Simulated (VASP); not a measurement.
These are PBEsol GGA, VASP's PBE PAW potentials (set 64) (plane waves; VASP 6.6.1) values and carry that method's errors.

VASP input:

### POSCAR
```
AlNi3
1
    3.4878200000     0.0000000000     0.0000000000
    0.0000000000     4.9325220000     0.0000000000
    0.0000000000     0.0000000000    34.2279110000
Al Ni
3 9
Direct
  0.0000000000   0.6250000000   0.4454120000
  0.0000000000   0.1250000000   0.5181940000
  0.0000000000   0.6250000000   0.5909770000
  0.5000000000   0.3750000000   0.4090230000
  0.0000000000   0.1250000000   0.4454120000
  0.5000000000   0.8750000000   0.4090230000
  0.5000000000   0.8750000000   0.4818030000
  0.0000000000   0.6250000000   0.5181940000
  0.5000000000   0.3750000000   0.4818030000
  0.5000000000   0.3750000000   0.5545860000
  0.0000000000   0.1250000000   0.5909770000
  0.5000000000   0.8750000000   0.5545860000
```

**KPOINTS**
```
K-points
0
gamma
7 5 1
0 0 0
```

INCAR:
```
# general
SYSTEM  = AlNi3
PREC    = Accurate
ENCUT   = 300
LREAL   = .FALSE.
LASPH   = .TRUE.

# electronic loop
EDIFF   = 1E-6
NELM    = 100
ALGO    = Normal
LMAXMIX = 4

# smearing
ISMEAR  = 0
SIGMA   = 0.136

# functional
GGA     = PS

# spin
ISPIN   = 2

# ions
ISIF    = 2

# output
LWAVE   = .FALSE.
LCHARG  = .FALSE.
LORBIT  = 11

# other
LDIPOL  = .TRUE.
IDIPOL  = 3
DIPOL   = 0.5 0.5 0.5
```

POTCAR, in this order: Al Ni (PBE.64 set). Program: vasp_std. The INCAR's line for the spin-polarised start is left out here.

The run wrote:

OSZICAR:
```
       N       E                     dE             d eps       ncg     rms          rms(c)
DAV:   1     0.511677279474E+03    0.51168E+03   -0.30513E+04  3296   0.852E+02
DAV:   2    -0.455544477394E+02   -0.55723E+03   -0.53617E+03  3452   0.269E+02
DAV:   3    -0.778599032181E+02   -0.32305E+02   -0.31538E+02  3656   0.892E+01
DAV:   4    -0.785051725236E+02   -0.64527E+00   -0.64342E+00  4008   0.126E+01
DAV:   5    -0.785222329768E+02   -0.17060E-01   -0.17055E-01  4380   0.159E+00    0.404E+01
DAV:   6    -0.107169731831E+03   -0.28647E+02   -0.29012E+02  3872   0.239E+02    0.680E+01
DAV:   7    -0.838977304365E+02    0.23272E+02   -0.17952E+02  4036   0.150E+02    0.529E+01
DAV:   8    -0.700746126981E+02    0.13823E+02   -0.10553E+02  3892   0.119E+02    0.418E+01
DAV:   9    -0.684274641729E+02    0.16471E+01   -0.10040E+02  4048   0.104E+02    0.363E+01
DAV:  10    -0.632499863690E+02    0.51775E+01   -0.72093E+01  4060   0.924E+01    0.279E+01
DAV:  11    -0.558161136853E+02    0.74339E+01   -0.25258E+01  4164   0.736E+01    0.165E+01
DAV:  12    -0.542224374553E+02    0.15937E+01   -0.10933E+01  3932   0.485E+01    0.147E+01
DAV:  13    -0.521643527922E+02    0.20581E+01   -0.49972E+00  3660   0.332E+01    0.104E+01
DAV:  14    -0.517067114897E+02    0.45764E+00   -0.62846E+00  4388   0.290E+01    0.163E+01
DAV:  15    -0.479902177432E+02    0.37165E+01   -0.46534E+00  3820   0.341E+01    0.128E+01
DAV:  16    -0.467475032762E+02    0.12427E+01   -0.52111E+00  3952   0.321E+01    0.937E+00
DAV:  17    -0.474963247631E+02   -0.74882E+00   -0.11589E+00  3760   0.139E+01    0.858E+00
DAV:  18    -0.502125475322E+02   -0.27162E+01   -0.42339E+00  3828   0.284E+01    0.193E+01
DAV:  19    -0.483724426390E+02    0.18401E+01   -0.32192E+00  3996   0.158E+01    0.957E+00
DAV:  20    -0.495190664530E+02   -0.11466E+01   -0.11526E+00  3776   0.164E+01    0.526E+00
DAV:  21    -0.543126159899E+02   -0.47935E+01   -0.15859E+00  4072   0.881E+00    0.346E+00
DAV:  22    -0.577678096188E+02   -0.34552E+01   -0.17610E+00  3904   0.840E+00    0.476E+00
DAV:  23    -0.605286319090E+02   -0.27608E+01   -0.17882E+00  3808   0.853E+00    0.414E+00
DAV:  24    -0.624695167978E+02   -0.19409E+01   -0.13733E+00  3972   0.599E+00    0.308E+00
DAV:  25    -0.642078444865E+02   -0.17383E+01   -0.15056E+00  4048   0.615E+00    0.377E+00
DAV:  26    -0.647716972546E+02   -0.56385E+00   -0.11225E+00  3836   0.792E+00    0.309E+00
DAV:  27    -0.649162278881E+02   -0.14453E+00   -0.58263E-01  3828   0.641E+00    0.280E+00
DAV:  28    -0.658237288405E+02   -0.90750E+00   -0.36658E-01  3844   0.405E+00    0.131E+00
DAV:  29    -0.665706702591E+02   -0.74694E+00   -0.19606E-01  4020   0.291E+00    0.148E+00
DAV:  30    -0.667564966779E+02   -0.18583E+00   -0.48076E-02  3536   0.149E+00    0.108E+00
DAV:  31    -0.668684292205E+02   -0.11193E+00   -0.22245E-02  3432   0.105E+00    0.116E+00
DAV:  32    -0.668447212669E+02    0.23708E-01   -0.12467E-02  3588   0.111E+00    0.120E+00
DAV:  33    -0.668482298540E+02   -0.35086E-02   -0.12803E-02  3528   0.125E+00    0.822E-01
DAV:  34    -0.669475529215E+02   -0.99323E-01   -0.14145E-02  4552   0.171E+00    0.828E-01
DAV:  35    -0.670236751522E+02   -0.76122E-01   -0.47140E-03  3548   0.622E-01    0.773E-01
DAV:  36    -0.671154515366E+02   -0.91776E-01   -0.26543E-03  3996   0.518E-01    0.493E-01
DAV:  37    -0.671733735758E+02   -0.57922E-01   -0.29062E-03  3928   0.690E-01    0.119E-01
DAV:  38    -0.671897527530E+02   -0.16379E-01   -0.75950E-04  3460   0.167E-01    0.838E-02
DAV:  39    -0.672078171970E+02   -0.18064E-01   -0.20782E-04  3772   0.159E-01    0.112E-01
DAV:  40    -0.672160685416E+02   -0.82513E-02   -0.14429E-04  3772   0.141E-01    0.471E-02
DAV:  41    -0.672175026286E+02   -0.14341E-02   -0.49266E-05  4264   0.621E-02    0.360E-02
DAV:  42    -0.672181063056E+02   -0.60368E-03   -0.19676E-05  3556   0.488E-02    0.222E-02
DAV:  43    -0.672186569836E+02   -0.55068E-03   -0.81014E-06  3456   0.331E-02    0.935E-03
DAV:  44    -0.672189226375E+02   -0.26565E-03   -0.42469E-06  2980   0.200E-02    0.148E-02
DAV:  45    -0.672190173942E+02   -0.94757E-04   -0.17570E-06  2500   0.105E-02    0.106E-02
DAV:  46    -0.672190811177E+02   -0.63723E-04   -0.79915E-07  2372   0.756E-03    0.687E-03
DAV:  47    -0.672190704307E+02    0.10687E-04   -0.53613E-07  2296   0.850E-03    0.440E-03
DAV:  48    -0.672190640814E+02    0.63493E-05   -0.50890E-07  2312   0.565E-03    0.281E-03
DAV:  49    -0.672190683242E+02   -0.42428E-05   -0.20521E-07  2244   0.244E-03    0.252E-03
DAV:  50    -0.672190777163E+02   -0.93921E-05   -0.65830E-08  2256   0.189E-03    0.199E-03
DAV:  51    -0.672190940532E+02   -0.16337E-04   -0.33854E-08  2168   0.270E-03    0.950E-04
DAV:  52    -0.672191165667E+02   -0.22514E-04   -0.82066E-08  2248   0.112E-03    0.574E-04
DAV:  53    -0.672191296839E+02   -0.13117E-04   -0.54635E-08  2276   0.118E-03    0.371E-04
DAV:  54    -0.672191390900E+02   -0.94062E-05   -0.46569E-08  2248   0.637E-04    0.404E-04
DAV:  55    -0.672191463088E+02   -0.72188E-05   -0.23053E-08  2240   0.642E-04    0.277E-04
DAV:  56    -0.672191491780E+02   -0.28691E-05   -0.56377E-09  2188   0.464E-04    0.209E-04
DAV:  57    -0.672191509828E+02   -0.18048E-05   -0.68426E-09  2268   0.396E-04    0.136E-04
DAV:  58    -0.672191527750E+02   -0.17922E-05   -0.81451E-09  2264   0.245E-04    0.745E-05
DAV:  59    -0.672191533780E+02   -0.60297E-06   -0.19506E-09  2120   0.149E-04
   1 F= -.67219153E+02 E0= -.67158956E+02  d E =-.120395E+00  mag=     2.1029
```

**OUTCAR**
```
------------------------ aborting loop because EDIFF is reached ----------------------------------------
  FORCE on cell =-STRESS in cart. coord.  units (eV):
  Direction    XX          YY          ZZ          XY          YZ          ZX
  --------------------------------------------------------------------------------------
  Total       -4.3359304     -2.4801978     -2.9116960      0.0000000      0.0000000      0.0000000
  in kB      -11.7974840     -6.7482850     -7.9223337      0.0000000      0.0000000      0.0000000
  external PRESSURE =      -8.8227009 kB  Pullay stress =       0.0000000 kB
  volume of cell :      588.85
      direct lattice vectors                 reciprocal lattice vectors
     3.487820000  0.000000000  0.000000000     0.286712044  0.000000000  0.000000000
     0.000000000  4.932522000  0.000000000     0.000000000  0.202736045  0.000000000
     0.000000000  0.000000000 34.227911000     0.000000000  0.000000000  0.029215923
 POSITION                                       TOTAL-FORCE (eV/Angst)
 -----------------------------------------------------------------------------------
      0.00000      3.08283     15.24552         0.000000      0.000000     -0.457078
      0.00000      0.61657     17.73670         0.000000      0.000000      0.105446
      0.00000      3.08283     20.22791         0.000000      0.000000     -0.311294
      1.74391      1.84970     14.00000         0.000000     -0.010745      0.633540
      0.00000      0.61657     15.24552         0.000000      0.000000     -0.602181
      1.74391      4.31596     14.00000         0.000000      0.010745      0.633540
      1.74391      4.31596     16.49111         0.000000     -0.077743     -0.145336
      0.00000      3.08283     17.73670         0.000000      0.000000     -0.091855
      1.74391      1.84970     16.49111         0.000000      0.077743     -0.145336
      1.74391      1.84970     18.98232         0.000000      0.070117      0.462567
      0.00000      0.61657     20.22791         0.000000      0.000000     -0.544579
      1.74391      4.31596     18.98232         0.000000     -0.070117      0.462567
 -----------------------------------------------------------------------------------
    total drift:                               -0.000000      0.000000     -0.002121
  FREE ENERGIE OF THE ION-ELECTRON SYSTEM (eV)
  ---------------------------------------------------
  free  energy   TOTEN  =       -67.2191533780 eV

  energy  without entropy=      -67.0987588089  energy(sigma->0) =      -67.15895609

 total charge

# of ion       s       p       d       tot
------------------------------------------
    1        0.413   0.413   0.000   0.827
    2        0.409   0.420   0.000   0.830
    3        0.455   0.339   0.000   0.794
    4        0.472   0.314   8.392   9.179
    5        0.508   0.520   8.367   9.395
    6        0.472   0.314   8.392   9.179
    7        0.517   0.564   8.396   9.476
    8        0.519   0.568   8.396   9.482
    9        0.517   0.564   8.396   9.476
   10        0.515   0.538   8.385   9.439
   11        0.475   0.346   8.398   9.219
   12        0.515   0.538   8.385   9.439
--------------------------------------------------
tot          5.787   5.439  75.507  86.733

 magnetization (x)

# of ion       s       p       d       tot
------------------------------------------
    1       -0.001  -0.009   0.000  -0.009
    2       -0.000  -0.006   0.000  -0.006
    3       -0.002  -0.007   0.000  -0.009
    4        0.001  -0.000   0.346   0.346
    5       -0.003  -0.009   0.294   0.282
    6        0.001  -0.000   0.346   0.346
    7       -0.002  -0.010   0.251   0.239
    8       -0.003  -0.009   0.205   0.194
    9       -0.002  -0.010   0.251   0.239
   10        0.000  -0.006   0.167   0.161
   11       -0.001   0.003   0.197   0.199
   12        0.000  -0.006   0.167   0.161
--------------------------------------------------
tot         -0.012  -0.069   2.224   2.144
```
(Selected blocks of OUTCAR.)

At this cut-off the stress carries a Pulay error, which pulls relaxed volumes low. The cell holds a wide vacuum, so values per volume refer to the whole cell. The run has a spin-polarised start.

The cell is an unrelaxed slab with vacuum, cut from the well-known ordered fcc phase of AlNi3. Its two faces differ: one is all Ni, the other holds both Al and Ni.
